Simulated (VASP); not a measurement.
These are PBE GGA, VASP's PBE PAW potentials (set 64) (plane waves; VASP) values and carry that method's errors.

Input for VASP

**KPOINTS**
```
kpoints
0
G
 1 1 1
```

File POSCAR:
```
Ga31As31Si
1
   11.5222104216     0.0000000000     0.0000000000
    0.0000000000    11.5222104216     0.0000000000
    0.0000000000     0.0000000000    11.5222104216
Ga As Si
31 31 1
Direct
  0.4976226142   0.0007668838   0.0005979087
  0.7505061382   0.2493359851   0.9977133889
  0.7501156026   0.9979568938   0.2491617293
  0.0006342121   0.9993205558   0.9994206372
  0.2508703121   0.2490097245   0.0004475614
  0.4998771321   0.5000372390   0.9989236231
  0.7510214094   0.7489587062   0.0004146280
  0.2510837351   0.0009263459   0.2492372967
  0.5026535551   0.2495541148   0.2484944647
  0.7505893416   0.4973606097   0.2483416736
  0.5000158757   0.9991933969   0.4992487029
  0.7527625137   0.2468112044   0.4991039436
  0.7510857576   0.0003495045   0.7489868510
  0.9992656088   0.5023411496   0.0006979699
  0.2492581619   0.7507478707   0.0011379796
  0.0020501033   0.2498116204   0.2492566303
  0.2510240423   0.4998511447   0.2527285691
  0.5002110075   0.7490860145   0.2526834234
  0.9994905452   0.0007206167   0.5023459465
  0.2511919808   0.2529139731   0.4994983563
  0.7471917821   0.7489931263   0.4995319543
  0.2492278582   0.0010690068   0.7506569612
  0.5003409897   0.2530460451   0.7490218367
  0.7470835981   0.4996400604   0.7489656690
  0.9990099930   0.7489197752   0.2492425256
  0.0006778307   0.4997110170   0.4991954163
  0.2487200482   0.7512102396   0.5030168954
  0.9994854722   0.2490299694   0.7488600267
  0.2487571322   0.5031519028   0.7510231597
  0.4968039430   0.7513400858   0.7510531190
  0.9989912362   0.7507279322   0.7507231579
  0.6277805266   0.1245492134   0.1242493003
  0.8754620687   0.3720679039   0.1241864077
  0.8757929744   0.1241541740   0.3716313597
  0.1255250996   0.1246186692   0.1245456790
  0.3766697377   0.3765822303   0.1264501986
  0.6233680027   0.6232054141   0.1264289564
  0.8753519535   0.8743978394   0.1244848923
  0.3773771630   0.1273822371   0.3762393538
  0.8726207948   0.6225928996   0.3762315239
  0.6232749763   0.1263900196   0.6232144045
  0.8732254324   0.3765623569   0.6228274198
  0.8755440254   0.1244551887   0.8742693949
  0.1257898521   0.6246413964   0.1262454168
  0.3753659711   0.8742162066   0.1262071914
  0.1248962870   0.3750410784   0.3748792598
  0.3777947380   0.6223175275   0.3814626360
  0.6249330351   0.8751752296   0.3748905694
  0.1261290362   0.1263001840   0.6244033303
  0.3779173789   0.3816388607   0.6220514575
  0.6185791596   0.6224485386   0.6222603579
  0.8739533820   0.8739838769   0.6244326040
  0.3753981887   0.1262355561   0.8739361879
  0.6249024308   0.3751206022   0.8752647072
  0.8738678801   0.6244936934   0.8739461411
  0.1244909147   0.8754996616   0.3752798819
  0.1236096599   0.6255096834   0.6253697023
  0.3743314448   0.8763336618   0.6254205488
  0.1245176806   0.3754319275   0.8753438145
  0.3742981881   0.6256973859   0.8760367545
  0.6245621630   0.8754538184   0.8754322150
  0.1250841169   0.8749098296   0.8749198067
  0.5038622047   0.4966004204   0.4962475202
```

### INCAR
```
# general
SYSTEM    =Ga31As31Si
PREC      =Normal
ENCUT     =400
LREAL     =Auto
LASPH     =.TRUE.
ISYM      =0
NELECT    =253.0

# electronic loop
EDIFF     =1E-6
NELM      =100
NELMIN    =4
ALGO      =Fast
LMAXMIX   =4

# smearing
ISMEAR    =0
SIGMA     =0.05

# functional
GGA       =PE

# spin
ISPIN     =2
MAGMOM    =63*0.0476
NUPDOWN   =3

# output
LWAVE     =.FALSE.
LCHARG    =.FALSE.
LORBIT    =11

# other
LHYPERFINE=.TRUE.
```

POTCAR, in this order: Ga As Si (PBE.64 set). Program: vasp_gam. Read from the step before: WAVECAR.

Output

### OSZICAR
```
       N       E                     dE             d eps       ncg     rms          rms(c)
DAV:   1    -0.251298421141E+03   -0.25130E+03   -0.19854E-05   768   0.853E-03    0.327E-03
RMM:   2    -0.251298420779E+03    0.36169E-06   -0.23390E-06   457   0.263E-03    0.140E-03
RMM:   3    -0.251298420698E+03    0.81276E-07   -0.82190E-07   454   0.127E-03    0.714E-04
RMM:   4    -0.251298420707E+03   -0.93041E-08   -0.23430E-07   247   0.627E-04
   1 F= -.25129842E+03 E0= -.25128404E+03  d E =-.287630E-01  mag=     3.0000
```

**OUTCAR**
```
------------------------ aborting loop because EDIFF is reached ----------------------------------------
  FORCE on cell =-STRESS in cart. coord.  units (eV):
  Direction    XX          YY          ZZ          XY          YZ          ZX
  --------------------------------------------------------------------------------------
  Total       17.5556362     17.6123869     17.6786200     -1.7815574      1.6098546     -1.5877770
  in kB       18.3873756     18.4468150     18.5161860     -1.8659629      1.6861252     -1.6630016
  external PRESSURE =      18.4501256 kB  Pullay stress =       0.0000000 kB
  volume of cell :     1529.70
      direct lattice vectors                 reciprocal lattice vectors
    11.522210422  0.000000000  0.000000000     0.086788903  0.000000000  0.000000000
     0.000000000 11.522210422  0.000000000     0.000000000  0.086788903  0.000000000
     0.000000000  0.000000000 11.522210422     0.000000000  0.000000000  0.086788903
 POSITION                                       TOTAL-FORCE (eV/Angst)
 -----------------------------------------------------------------------------------
      5.73371      0.00884      0.00689        -0.000173      0.000191     -0.001522
      8.64749      2.87290     11.49586         0.000285      0.000504     -0.009288
      8.64299     11.49867      2.87089         0.000860     -0.009103     -0.005790
      0.00731     11.51438     11.51553         0.005789     -0.003990     -0.005456
      2.89058      2.86914      0.00516         0.000923      0.005728      0.010949
      5.75969      5.76153     11.50981         0.000633     -0.002496      0.000498
      8.65343      8.62966      0.00478        -0.008669     -0.004286      0.011803
      2.89304      0.01067      2.87176         0.003723      0.011903      0.004399
      5.79168      2.87542      2.86321         0.009790     -0.010772     -0.021723
      8.64845      5.73069      2.86145         0.011428     -0.005932     -0.024247
      5.76129     11.51292      5.75245        -0.000723     -0.001884      0.000767
      8.67349      2.84381      5.75078         0.006806     -0.013074      0.005701
      8.65417      0.00403      8.62998        -0.005695      0.009621     -0.004129
     11.51375      5.78808      0.00804         0.004928     -0.003731     -0.002582
      2.87200      8.65027      0.01311        -0.007168      0.005919      0.000742
      0.02362      2.87838      2.87199         0.008512      0.002153     -0.007750
      2.89235      5.75939      2.91199         0.001316      0.003634      0.005635
      5.76354      8.63113      2.91147         0.001179     -0.007660      0.006716
     11.51634      0.00830      5.78814         0.001888     -0.000862     -0.000195
      2.89429      2.91413      5.75533        -0.002505      0.001487      0.010311
      8.60930      8.63006      5.75571        -0.006775      0.001947      0.007810
      2.87166      0.01232      8.64923        -0.000493     -0.000605      0.002529
      5.76503      2.91565      8.63039        -0.005314      0.003645      0.001198
      8.60805      5.75696      8.62974        -0.003766      0.004734      0.002442
     11.51080      8.62921      2.87182        -0.009325     -0.004373      0.004529
      0.00781      5.75778      5.75183         0.004587      0.006039     -0.002189
      2.86580      8.65560      5.79587         0.009310     -0.008187      0.018402
     11.51628      2.86938      8.62852        -0.010015      0.010763     -0.004568
      2.86623      5.79742      8.65345         0.011119      0.013282     -0.011273
      5.72428      8.65710      8.65379        -0.014456     -0.008686     -0.008733
     11.51059      8.65005      8.64999         0.004161     -0.001311     -0.002658
      7.23342      1.43508      1.43163         0.010070     -0.002929     -0.009705
     10.08726      4.28704      1.43090         0.008598     -0.013880     -0.006402
     10.09107      1.43053      4.28201         0.008159     -0.008262     -0.018622
      1.44633      1.43588      1.43504         0.013458     -0.004704     -0.001111
      4.34007      4.33906      1.45699         0.001291      0.002175      0.003356
      7.18258      7.18070      1.45674        -0.002656     -0.004423      0.003326
     10.08599     10.07500      1.43434         0.000657     -0.009161      0.002414
      4.34822      1.46772      4.33511        -0.004712     -0.002123     -0.000574
     10.05452      7.17365      4.33502        -0.001639      0.007291      0.003111
      7.18151      1.45629      7.18081         0.000064      0.000119     -0.001798
     10.06149      4.33883      7.17635         0.000301     -0.003375      0.003323
     10.08820      1.43400     10.07352        -0.000902      0.002064     -0.007171
      1.44938      7.19725      1.45463        -0.007938      0.005833      0.005984
      4.32505     10.07290      1.45419        -0.003370      0.012920      0.003838
      1.43908      4.32130      4.31944         0.003954      0.004198      0.005478
      4.35303      7.17047      4.39529        -0.003509      0.007235     -0.010058
      7.20061     10.08395      4.31957        -0.002571     -0.005380      0.007578
      1.45329      1.45526      7.19451        -0.012439      0.006275      0.005079
      4.35444      4.39732      7.16741        -0.005601     -0.014979      0.007883
      7.12740      7.17198      7.16981         0.009981      0.002011      0.005091
     10.06987     10.07023      7.19484        -0.012420      0.010029      0.002553
      4.32542      1.45451     10.06968        -0.000946      0.004632      0.012642
      7.20026      4.32222     10.08498        -0.000065      0.002116     -0.009274
     10.06889      7.19555     10.06979        -0.007824      0.005269      0.009053
      1.43441     10.08769      4.32405         0.005894     -0.005391      0.006696
      1.42426      7.20725      7.20564        -0.008119     -0.002736     -0.001121
      4.31313     10.09730      7.20623         0.004432      0.000802     -0.003511
      1.43472      4.32581     10.08590         0.002733      0.006301     -0.000332
      4.31274      7.20942     10.09388        -0.003644      0.005255      0.002368
      7.19634     10.08716     10.08691        -0.002599     -0.004888     -0.004206
      1.44125     10.08090     10.08101         0.006387     -0.002256     -0.001962
      5.80561      5.72193      5.71787        -0.007183      0.005365      0.003743
 -----------------------------------------------------------------------------------
    total drift:                                0.081697     -0.112184     -0.087098
  FREE ENERGIE OF THE ION-ELECTRON SYSTEM (eV)
  ---------------------------------------------------
  free  energy   TOTEN  =      -251.2984207069 eV

  energy  without entropy=     -251.2696577450  energy(sigma->0) =     -251.28403923

 total charge

# of ion       s       p       d       tot
------------------------------------------
    1        1.081   1.116   0.123   2.320
    2        1.087   1.143   0.127   2.358
    3        1.088   1.143   0.127   2.358
    4        1.078   1.134   0.126   2.338
    5        1.090   1.114   0.121   2.325
    6        1.076   1.147   0.127   2.350
    7        1.090   1.114   0.121   2.325
    8        1.090   1.112   0.121   2.323
    9        1.148   0.944   0.090   2.182
   10        1.148   0.945   0.090   2.182
   11        1.076   1.146   0.127   2.349
   12        1.145   0.954   0.091   2.191
   13        1.090   1.114   0.121   2.325
   14        1.081   1.116   0.123   2.320
   15        1.088   1.131   0.126   2.344
   16        1.088   1.143   0.127   2.358
   17        1.090   1.122   0.123   2.335
   18        1.090   1.122   0.123   2.335
   19        1.082   1.116   0.123   2.320
   20        1.090   1.123   0.123   2.335
   21        1.090   1.122   0.123   2.335
...
```
(Selected blocks of OUTCAR.)

The cell is charged, with a uniform compensating background.  The supercell is sampled at Γ alone, which is coarse: total energies, pressure and levels can be off, energies of defects by several tenths of an eV.

The cell is a supercell with a defect, built from GaAs (zinc blende): Si_Ga-vac_As, charge -1. NUPDOWN holds it in a high-spin state of 3 μB. The lowest empty spin-down level (2.63 eV) lies below the highest filled spin-up one (3.06 eV), so the energy and forces are those of a forced spin state, not of the ground state.
